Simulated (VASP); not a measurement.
# Which magnetic order does La2Fe2Se2O3 take?, part 2 of 3

Aim: compare collinear orders of La2Fe2Se2O3. The start is a computed cell from the Materials Project.

VASP 6.6.1, plane waves and PAW; the level of theory is named at each step.

So far: Set-up; Magnetic order, 9 atoms, start order ferro; Magnetic order, 9 atoms, start order ferro (run 2).

### Step 3. Magnetic order, 9 atoms, start order ferro (run 2) (continued)

Level of this step: PBEsol, DFT+U (Fe d 4.5 eV), spin-polarised, from parallel moments; plane waves and PAW (La, Fe, Se, O) (VASP).

Parts of OUTCAR (step 3):

```text
ion  position               nearest neighbor table
   1  0.314  0.314  0.000-   8 2.39   8 2.39   9 2.39   9 2.39
   2  0.686  0.686  0.000-   9 2.39   9 2.39   8 2.39   8 2.39
   3  0.000  0.500  0.500-   7 2.06   7 2.06   5 2.77   6 2.77   5 2.77   6 2.77   4 2.91   4 2.91
                             4 2.91   4 2.91
   4  0.500  0.000  0.500-   7 2.06   7 2.06   6 2.77   5 2.77   5 2.77   6 2.77   3 2.91   3 2.91
                             3 2.91   3 2.91
   5  0.902  0.902  0.000-   3 2.77   3 2.77   4 2.77   4 2.77
   6  0.098  0.098  0.000-   3 2.77   3 2.77   4 2.77   4 2.77
   7  0.500  0.500  0.000-   4 2.06   4 2.06   3 2.06   3 2.06
   8  0.250  0.750  0.500-   1 2.39   1 2.39   2 2.39   2 2.39
   9  0.750  0.250  0.500-   2 2.39   2 2.39   1 2.39   1 2.39

  LATTYP: Found a body centered tetragonal cell.
 ALAT       =     4.1216490114
 C/A-ratio  =     4.6047072360

 Subroutine GETGRP returns: Found 16 space group operations
 (whereof 16 operations were pure point group operations)

The static configuration has the point symmetry D_4h.

 Found    102 irreducible k-points:

   k-points           NKPTS =    102   k-points in BZ     NKDIM =    102   number of bands    NBANDS=     47

   dimension x,y,z NGX =    54 NGY =   54 NGZ =   54
   dimension x,y,z NGXF=   108 NGYF=  108 NGZF=  108

   ENCUT  =  480.0 eV  35.28 Ry    5.94 a.u.  17.73 17.73 17.73*2*pi/ulx,y,z

   NELECT =      68.0000    total number of electrons

 k-points in reciprocal lattice and weights: Automatic mesh
   0.00000000  0.00000000  0.00000000       0.001
   0.10000000 -0.00000000  0.00000000       0.008
   0.20000000 -0.00000000  0.00000000       0.008
   0.30000000 -0.00000000  0.00000000       0.008
   0.40000000 -0.00000000  0.00000000       0.008
   0.50000000 -0.00000000  0.00000000       0.004
   0.10000000  0.10000000  0.00000000       0.008
   0.20000000  0.10000000  0.00000000       0.016
   0.30000000  0.10000000  0.00000000       0.016
[...]
-0.40000000 -0.40000000  0.40000000       0.002
   0.50000000  0.50000000  0.50000000       0.001

atom =   3  type =  2  l = 2

 onsite density matrix

spin component  1

  0.9689  0.0000 -0.0000 -0.0000  0.0000
  0.0000  0.9690 -0.0000  0.0000 -0.0000
 -0.0000 -0.0000  0.9633 -0.0000  0.0257
 -0.0000  0.0000 -0.0000  0.9772  0.0000
  0.0000 -0.0000  0.0257  0.0000  0.9954

spin component  2

  0.0432  0.0000 -0.0000  0.0000 -0.0000
  0.0000  0.0383  0.0000 -0.0000  0.0000
 -0.0000  0.0000  0.7083 -0.0000 -0.3398
  0.0000 -0.0000 -0.0000  0.0795 -0.0000
 -0.0000  0.0000 -0.3398 -0.0000  0.3564

 occupancies and eigenvectors

  o =  0.0383  v =  0.0000  0.0000  0.0000  0.0000  0.0000  0.0000  1.0000  0.0000 -0.0000 -0.0000      0.0000  0.0000  0.0000  0.0000  0.0000  0.0000  0.0000  0.0000  0.0000  0.0000
  o =  0.0432  v =  0.0000  0.0000  0.0000  0.0000  0.0000  1.0000  0.0000  0.0000  0.0000  0.0000      0.0000  0.0000  0.0000  0.0000  0.0000  0.0000  0.0000  0.0000  0.0000  0.0000
  o =  0.0795  v =  0.0000  0.0000  0.0000  0.0000  0.0000  0.0000 -0.0000 -0.0000 -1.0000 -0.0000      0.0000  0.0000  0.0000  0.0000  0.0000  0.0000  0.0000  0.0000  0.0000  0.0000
  o =  0.1496  v =  0.0000  0.0000  0.0000  0.0000  0.0000  0.0000 -0.0000  0.5197 -0.0000  0.8543      0.0000  0.0000  0.0000  0.0000  0.0000  0.0000  0.0000  0.0000  0.0000  0.0000
  o =  0.9150  v =  0.0000  0.0000  0.0000  0.0000  0.0000  0.0000 -0.0000  0.8543 -0.0000 -0.5197      0.0000  0.0000  0.0000  0.0000  0.0000  0.0000  0.0000  0.0000  0.0000  0.0000
  o =  0.9490  v =  0.0000  0.0000  0.8746  0.0000 -0.4849  0.0000  0.0000  0.0000  0.0000  0.0000      0.0000  0.0000  0.0000  0.0000  0.0000  0.0000  0.0000  0.0000  0.0000  0.0000
  o =  0.9689  v =  1.0000  0.0000  0.0000  0.0000  0.0000  0.0000  0.0000  0.0000  0.0000  0.0000      0.0000  0.0000  0.0000  0.0000  0.0000  0.0000  0.0000  0.0000  0.0000  0.0000
  o =  0.9690  v =  0.0000  1.0000 -0.0000  0.0000 -0.0000  0.0000  0.0000  0.0000  0.0000  0.0000      0.0000  0.0000  0.0000  0.0000  0.0000  0.0000  0.0000  0.0000  0.0000  0.0000
  o =  0.9772  v =  0.0000 -0.0000 -0.0000  1.0000  0.0000  0.0000  0.0000  0.0000  0.0000  0.0000      0.0000  0.0000  0.0000  0.0000  0.0000  0.0000  0.0000  0.0000  0.0000  0.0000
  o =  1.0096  v =  0.0000  0.0000  0.4849 -0.0000  0.8746  0.0000  0.0000  0.0000  0.0000  0.0000      0.0000  0.0000  0.0000  0.0000  0.0000  0.0000  0.0000  0.0000  0.0000  0.0000

atom =   4  type =  2  l = 2

 onsite density matrix

spin component  1

  0.9689  0.0000 -0.0000  0.0000  0.0000
  0.0000  0.9772 -0.0000  0.0000  0.0000
 -0.0000 -0.0000  0.9633 -0.0000 -0.0257
  0.0000  0.0000 -0.0000  0.9690  0.0000
  0.0000  0.0000 -0.0257  0.0000  0.9954

spin component  2

  0.0432  0.0000 -0.0000 -0.0000  0.0000
  0.0000  0.0795  0.0000 -0.0000 -0.0000
 -0.0000  0.0000  0.7083  0.0000  0.3398
 -0.0000 -0.0000  0.0000  0.0383 -0.0000
  0.0000 -0.0000  0.3398 -0.0000  0.3564

 occupancies and eigenvectors

  o =  0.0383  v =  0.0000  0.0000  0.0000  0.0000  0.0000  0.0000  0.0000 -0.0000 -1.0000  0.0000      0.0000  0.0000  0.0000  0.0000  0.0000  0.0000  0.0000  0.0000  0.0000  0.0000
  o =  0.0432  v =  0.0000  0.0000  0.0000  0.0000  0.0000  1.0000  0.0000  0.0000  0.0000  0.0000      0.0000  0.0000  0.0000  0.0000  0.0000  0.0000  0.0000  0.0000  0.0000  0.0000
  o =  0.0795  v =  0.0000  0.0000  0.0000  0.0000  0.0000  0.0000 -1.0000 -0.0000 -0.0000  0.0000      0.0000  0.0000  0.0000  0.0000  0.0000  0.0000  0.0000  0.0000  0.0000  0.0000
  o =  0.1496  v =  0.0000  0.0000  0.0000  0.0000  0.0000  0.0000 -0.0000  0.5197 -0.0000 -0.8543      0.0000  0.0000  0.0000  0.0000  0.0000  0.0000  0.0000  0.0000  0.0000  0.0000
  o =  0.9150  v =  0.0000  0.0000  0.0000  0.0000  0.0000  0.0000  0.0000  0.8543 -0.0000  0.5197      0.0000  0.0000  0.0000  0.0000  0.0000  0.0000  0.0000  0.0000  0.0000  0.0000
  o =  0.9490  v =  0.0000  0.0000  0.8747  0.0000  0.4847  0.0000  0.0000  0.0000  0.0000  0.0000      0.0000  0.0000  0.0000  0.0000  0.0000  0.0000  0.0000  0.0000  0.0000  0.0000
  o =  0.9689  v =  1.0000  0.0000  0.0000  0.0000  0.0000  0.0000  0.0000  0.0000  0.0000  0.0000      0.0000  0.0000  0.0000  0.0000  0.0000  0.0000  0.0000  0.0000  0.0000  0.0000
  o =  0.9690  v =  0.0000  0.0000 -0.0000  1.0000  0.0000  0.0000  0.0000  0.0000  0.0000  0.0000      0.0000  0.0000  0.0000  0.0000  0.0000  0.0000  0.0000  0.0000  0.0000  0.0000
  o =  0.9772  v =  0.0000 -1.0000  0.0000  0.0000 -0.0000  0.0000  0.0000  0.0000  0.0000  0.0000      0.0000  0.0000  0.0000  0.0000  0.0000  0.0000  0.0000  0.0000  0.0000  0.0000
  o =  1.0096  v =  0.0000  0.0000  0.4847  0.0000 -0.8747  0.0000  0.0000  0.0000  0.0000  0.0000      0.0000  0.0000  0.0000  0.0000  0.0000  0.0000  0.0000  0.0000  0.0000  0.0000

 average (electrostatic) potential at core
       1 -97.0652       2 -97.0652       3 -43.9750       4 -43.9749       5 -51.6096
       6 -51.6096       7 -69.5411       8 -68.8127       9 -68.8127

 E-fermi :   5.9270

 spin component 1
 k-point     1 :       0.0000    0.0000    0.0000
  band No.  band energies     occupation
    ...
     34       4.5571      1.00000
     35       4.5571      1.00000
     36       4.8280      0.99998
     37       4.9837      0.99992
     38       4.9838      0.99992
     39       7.8575      0.00000
     40       8.1122      0.00000
     41       8.2608      0.00000
     42       8.8081      0.00000
     43       9.0142      0.00000
    ...

 k-point     2 :       0.1000   -0.0000    0.0000
  band No.  band energies     occupation
    ...
     34       4.2603      1.00000
     35       4.5282      1.00000
     36       4.6498      1.00000
     37       4.9352      0.99995
     38       4.9641      0.99993
     39       8.0352      0.00000
     40       8.2873      0.00000
     41       8.5246      0.00000
     42       8.8434      0.00000
     43       8.9931      0.00000
    ...

 k-point     3 :       0.2000   -0.0000    0.0000
  band No.  band energies     occupation
    ...
     34       4.1036      1.00000
     35       4.2720      1.00000
     36       4.4410      1.00000
     37       4.8825      0.99997
     38       4.9249      0.99996
     39       8.3346      0.00000
     40       8.4588      0.00000
     41       8.9230      0.00000
     42       8.9430      0.00000
     43       8.9767      0.00000
    ...

 k-point     4 :       0.3000   -0.0000    0.0000
  band No.  band energies     occupation
    ...
     34       3.9972      1.00000
     35       4.3133      1.00000
     36       4.4907      1.00000
     37       4.8120      0.99999
     38       4.8945      0.99997
     39       8.3853      0.00000
     40       8.5925      0.00000
     41       8.7970      0.00000
     42       8.9173      0.00000
     43       8.9912      0.00000
    ...

 k-point     5 :       0.4000   -0.0000    0.0000
  band No.  band energies     occupation
    ...
     34       3.9709      1.00000
     35       4.1954      1.00000
     36       4.6738      1.00000
     37       4.7184      0.99999
     38       4.8796      0.99997
     39       8.2510      0.00000
     40       8.5972      0.00000
     41       8.7083      0.00000
     42       8.8914      0.00000
     43       9.0221      0.00000
    ...

 k-point     6 :       0.5000   -0.0000    0.0000
  band No.  band energies     occupation
    ...
     34       4.0024      1.00000
     35       4.1463      1.00000
     36       4.6548      1.00000
     37       4.7073      0.99999
     38       4.8755      0.99997
     39       8.2082      0.00000
     40       8.5631      0.00000
     41       8.6855      0.00000
     42       8.8813      0.00000
     43       9.0516      0.00000
    ...

  Total       -4.8761210     -4.8761920     -4.2756162      0.0000000      0.0000000      0.0000000
  in kB      -48.4615000    -48.4622055    -42.4933617      0.0000000      0.0000000      0.0000000
  external PRESSURE =     -46.4723557 kB  Pullay stress =       0.0000000 kB

  energy-cutoff  :      480.00
  volume of cell :      161.21
      direct lattice vectors                 reciprocal lattice vectors
    -2.060824506  2.060839506  9.489493514     0.000000000  0.242619573  0.052689851
     2.060824506 -2.060839506  9.489493514     0.242621339  0.000000000  0.052689851
     2.060824506  2.060839506 -9.489493514     0.242621339  0.242619573  0.000000000

 POSITION                                       TOTAL-FORCE (eV/Angst)
 -----------------------------------------------------------------------------------
      0.00000      0.00000      5.95309         0.000000     -0.000000     -0.188396
      0.00000      0.00000     13.02590        -0.000000     -0.000000      0.188396
      2.06082      0.00000      0.00000        -0.000000      0.000000      0.000000
      0.00000      2.06084      0.00000        -0.000000      0.000000      0.000000
      0.00000      0.00000     17.12187         0.000000      0.000000      0.229337
      0.00000      0.00000      1.85711         0.000000     -0.000000     -0.229337
      0.00000      0.00000      9.48949        -0.000000      0.000000      0.000000
      2.06082      0.00000      4.74477        -0.000000     -0.000000      0.000000
      0.00000      2.06084      4.74473        -0.000000      0.000000      0.000000
 -----------------------------------------------------------------------------------
    total drift:                               -0.000000     -0.000000      0.000000

  FREE ENERGIE OF THE ION-ELECTRON SYSTEM (eV)
  ---------------------------------------------------
  free  energy   TOTEN  =       -66.1392464354 eV

  energy  without entropy=      -66.1390444699  energy(sigma->0) =      -66.13914545

 total charge
# of ion       s       p       d       f       tot
--------------------------------------------------
    1        2.032   5.660   0.630   0.229   8.550
    2        2.032   5.660   0.630   0.229   8.550
    3        0.310   0.343   6.078   0.000   6.731
    4        0.310   0.343   6.078   0.000   6.731
    5        1.442   2.410   0.016   0.000   3.868
    6        1.442   2.410   0.016   0.000   3.868
    7        1.556   3.433   0.000   0.000   4.990
    8        1.568   3.438   0.000   0.000   5.006
    9        1.568   3.438   0.000   0.000   5.006
--------------------------------------------------
tot         12.259  27.136  13.448   0.457  53.301

 magnetization (x)
# of ion       s       p       d       f       tot
--------------------------------------------------
    1        0.001   0.002   0.010   0.005   0.019
    2        0.001   0.002   0.010   0.005   0.019
    3        0.028   0.019   3.643   0.000   3.690
    4        0.028   0.019   3.643   0.000   3.690
    5        0.010   0.072   0.002   0.000   0.084
    6        0.010   0.072   0.002   0.000   0.084
    7        0.015   0.146   0.000   0.000   0.161
    8        0.000   0.005   0.000   0.000   0.005
    9        0.000   0.005   0.000   0.000   0.005
--------------------------------------------------
tot          0.093   0.344   7.310   0.011   7.758

[... 6 further parts left out ...]
```

The magnetic state follows from one typed start and may not be the lowest. The gap is read on the k-mesh alone, so it is an upper bound where the band edges lie off the mesh. The PAW data sets were made with PBE, which is usual practice but a small mismatch for other functionals.

Numbers from this step:

```yaml
electronic_cycles: 27
electrons: 68
free_energy_toten: -66.1392 eV
energy_at_zero_smearing: -66.1391 eV
fermi_energy: 5.927 eV
moment_of_the_cell_from_the_last_line_of_the_log: 8.000 μB
metallic: no
gap_on_the_k_mesh: 1.319 eV
least_direct_gap_on_the_k_mesh: 1.319 eV
```

Spin moment in the PAW sphere by atom:

```
atom  spin moment in the PAW sphere (μB)
 La1                                0.02
 La2                                0.02
 Fe3                                3.69
 Fe4                                3.69
 Se5                                0.08
 Se6                                0.08
  O7                                0.16
  O8                                0.01
  O9                                0.01
```

Force by atom:

```
atom  x (eV/Å)  y (eV/Å)  z (eV/Å)   size
 La1     0.000     0.000    -0.188  0.188
 La2     0.000     0.000     0.188  0.188
 Fe3     0.000     0.000     0.000  0.000
 Fe4     0.000     0.000     0.000  0.000
 Se5     0.000     0.000     0.229  0.229
 Se6     0.000     0.000    -0.229  0.229
  O7     0.000     0.000     0.000  0.000
  O8     0.000     0.000     0.000  0.000
  O9     0.000     0.000     0.000  0.000
```

Spin density in the ac plane of the conventional cell at fractional y = 0.000, with atoms of La and Fe and Se and O within 0.2 Å of it.

Ten even steps from '0' (0.0 e/Å³) to '9' (3.1 e/Å³), each cell a mean:
```
00000256410000
00000000000000
00000000000000
00000000000000
00000000000000
00000000000000
00000000000000
00000000000000
00000000000000
00000000000000
00000000000000
00000489620000
00000256410000
00000000000000
00000000000000
00000000000000
00000000000000
00000000000000
00000000000000
00000000000000
00000000000000
00000000000000
00000000000000
00000389610000
```
Columns run along a (4.1 Å), rows up along c (19.0 Å), edges of the conventional cell, whose origin can differ from the input's. Atoms in or near the plane, at fractional coordinates: La at (0.00, 0.31), La at (0.00, 0.69), Fe at (0.50, 0.00), Fe at (0.50, 0.50), Se at (0.00, 0.90), Se at (0.00, 0.10), O at (0.00, 0.50), O at (0.50, 0.25), O at (0.50, 0.75).

Valence density in the ac plane of the conventional cell at fractional y = 0.000, with atoms of La and Fe and Se and O within 0.2 Å of it. It is the smooth field of the valence electrons, not physical close to the nuclei.

Values in e/Å³, 24 rows by 14 columns, each cell a mean:
```
0.2 0.2 0.2 0.2 0.5 1.4 3.2 3.9 2.3 0.8 0.3 0.2 0.2 0.2
0.6 0.7 0.7 0.4 0.3 0.2 0.2 0.2 0.2 0.2 0.3 0.5 0.7 0.6
0.2 0.6 0.8 0.5 0.3 0.1 0.1 0.1 0.1 0.2 0.4 0.7 0.8 0.4
0.5 0.5 0.3 0.2 0.1 0.1 0.1 0.0 0.1 0.1 0.2 0.3 0.4 0.5
0.1 0.1 0.1 0.1 0.1 0.2 0.3 0.3 0.3 0.2 0.1 0.1 0.1 0.1
0.1 0.1 0.1 0.2 0.6 1.8 4.2 5.0 3.1 1.1 0.3 0.1 0.1 0.1
1.3 1.2 0.9 0.5 0.6 1.4 3.0 3.5 2.2 0.9 0.5 0.7 1.1 1.3
0.6 1.4 1.5 0.9 0.3 0.2 0.2 0.2 0.2 0.2 0.5 1.2 1.6 1.0
1.1 1.0 0.7 0.3 0.1 0.1 0.0 0.0 0.1 0.1 0.2 0.5 0.9 1.1
0.1 0.1 0.1 0.1 0.1 0.1 0.1 0.1 0.1 0.1 0.0 0.1 0.1 0.1
0.3 0.2 0.1 0.1 0.1 0.2 0.3 0.4 0.3 0.1 0.1 0.1 0.2 0.3
5.0 3.1 1.1 0.4 0.5 1.7 4.4 5.5 3.1 1.0 0.4 0.6 1.9 4.2
3.6 2.2 0.8 0.4 0.4 1.2 3.2 3.9 2.2 0.7 0.3 0.5 1.3 3.0
0.2 0.1 0.1 0.1 0.1 0.1 0.2 0.2 0.2 0.1 0.1 0.1 0.1 0.1
0.2 0.1 0.1 0.1 0.1 0.1 0.1 0.1 0.1 0.1 0.1 0.1 0.1 0.1
1.3 1.3 0.9 0.5 0.2 0.1 0.1 0.0 0.1 0.1 0.3 0.7 1.1 1.3
0.7 1.4 1.5 0.9 0.4 0.3 0.3 0.3 0.3 0.3 0.5 1.2 1.6 1.0
1.1 0.9 0.6 0.4 0.7 1.9 4.2 5.0 3.1 1.2 0.5 0.5 0.8 1.0
0.1 0.1 0.1 0.2 0.4 1.3 3.0 3.5 2.2 0.8 0.3 0.1 0.1 0.1
0.1 0.1 0.1 0.1 0.1 0.1 0.2 0.2 0.1 0.1 0.1 0.1 0.1 0.1
0.6 0.6 0.5 0.3 0.1 0.1 0.1 0.0 0.1 0.1 0.2 0.4 0.5 0.6
0.1 0.6 0.8 0.6 0.3 0.1 0.1 0.1 0.1 0.2 0.4 0.7 0.8 0.3
0.6 0.7 0.5 0.4 0.2 0.2 0.3 0.4 0.3 0.2 0.3 0.4 0.6 0.7
0.2 0.2 0.2 0.2 0.6 2.1 4.5 5.5 3.3 1.2 0.4 0.2 0.2 0.2
```
Columns run along a (4.1 Å), rows up along c (19.0 Å), edges of the conventional cell, whose origin can differ from the input's. Atoms in or near the plane, at fractional coordinates: La at (0.00, 0.31), La at (0.00, 0.69), Fe at (0.50, 0.00), Fe at (0.50, 0.50), Se at (0.00, 0.90), Se at (0.00, 0.10), O at (0.00, 0.50), O at (0.50, 0.25), O at (0.50, 0.75).

The largest moment at the end is 3.69 μB, and the moments of the cell sum to 8.00 μB.

### Step 4. Magnetic order, 9 atoms, start order antiferro

This step: PBEsol, DFT+U (Fe d 4.5 eV), spin-polarised, from moments of both signs; plane waves and PAW (La, Fe, Se, O) (VASP 6.6.1).

File INCAR:

```
SYSTEM = La2Fe2Se2O3
PREC = Normal
ENCUT = 480
EDIFF = 1E-06
NELM = 150
ISMEAR = -1
SIGMA = 0.1
LREAL = .FALSE.
ALGO = Normal
GGA = PS
NBANDS = 47
ISPIN = 2
MAGMOM = 0 0 4 -4 0 0 0 0 0
LDAU = .TRUE.
LDAUTYPE = 2
LDAUL = -1 2 -1 -1
LDAUU = 0 4.5 0 0
LDAUJ = 0 0 0 0
LDAUPRINT = 1
LASPH = .TRUE.
LMAXMIX = 6
AMIX = 0.2
BMIX = 1E-04
AMIX_MAG = 0.8
BMIX_MAG = 1E-04
LORBIT = 11
LWAVE = .FALSE.
LCHARG = .TRUE.
KPAR = 4
```

File POSCAR:

```
La2Fe2Se2O3
1.0
   -2.0608245057      2.0608395062      9.4894935136
    2.0608245057     -2.0608395062      9.4894935136
    2.0608245057      2.0608395062     -9.4894935136
La Fe Se O
2 2 2 3
Direct
    0.3136675000      0.3136675000      0.0000000000
    0.6863325000      0.6863325000      0.0000000000
    0.0000000000      0.5000000000      0.5000000000
    0.5000000000      0.0000000000      0.5000000000
    0.9021490000      0.9021490000      0.0000000000
    0.0978510000      0.0978510000      0.0000000000
    0.5000000000      0.5000000000      0.0000000000
    0.2500010000      0.7500010000      0.5000000000
    0.7499990000      0.2499990000      0.5000000000
```

File KPOINTS:

```
Automatic mesh
0
Gamma
10 10 10
0 0 0
```

Potentials, in the order of the species: La, Fe, Se and O (PBE family, release 64).

On the command line:

```bash
mpirun -np 4 vasp_std
```

What it wrote:

```text
1
1
1
1

[... 4 parts as in an earlier step ...]
```

Run time: 3.6 s. Hardware: 4 MPI ranks of Intel Xeon 6975P-C (Granite Rapids), shared host.

VASP stopped before it finished a first electronic cycle.

VASP's message: “IBZKPT: not all point group operations associated with the symmetry operators of the crystalline lattice are members of the point group”. No number of this run is used.

(Continued in part 3 of 3.)

[Lines on the potential files, build, host, timing and source positions are cut from VASP's logs without a mark.]

[Logs are printed without paths, hosts, clocks, repeated set-up lines and the standing remarks that a program may print on its own settings, such as how far it seeks lower states.]

[Hosts, paths, dates, database ids (printed as entryN), source tags and the programs' standing remarks are cut or masked in the printed files.]

[Runs that stopped without an error message from VASP are left out.]

[In band tables of VASP the shares of atoms and orbitals are scaled to a sum of 1 inside the atoms' spheres.]
